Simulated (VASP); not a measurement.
Data:

```xyz
4
Lattice="3.8984 0.0000 0.0000 0.0000 3.8984 0.0000 0.0000 0.0000 3.8984" Properties=species:S:1:pos:R:3 pbc="T T T"
Cu     0.0000     1.9492     1.9492
Cu     1.9492     0.0000     1.9492
Cu     1.9492     1.9492     0.0000
Au     0.0000     0.0000     0.0000
```

The numbers are results of RPBE GGA, VASP's PBE PAW potentials (set 64) (plane waves; VASP), not measurements. Settings: 520 eV cut-off, 8×8×8 Γ-centred mesh, first-order Methfessel-Paxton smearing of 0.10 eV, potentials Cu Au.

Q: Give the stress tensor in GPa (positive for a compressed cell).

A: 
```
-5.77   0.00   0.00
 0.00  -5.77   0.00
 0.00   0.00  -5.77
```
The pressure is its mean diagonal, -5.77 GPa.

The compound is Cu3Au in the L1_2 structure. This cell is one point of a volume scan, at 1.06 of the reference volume.
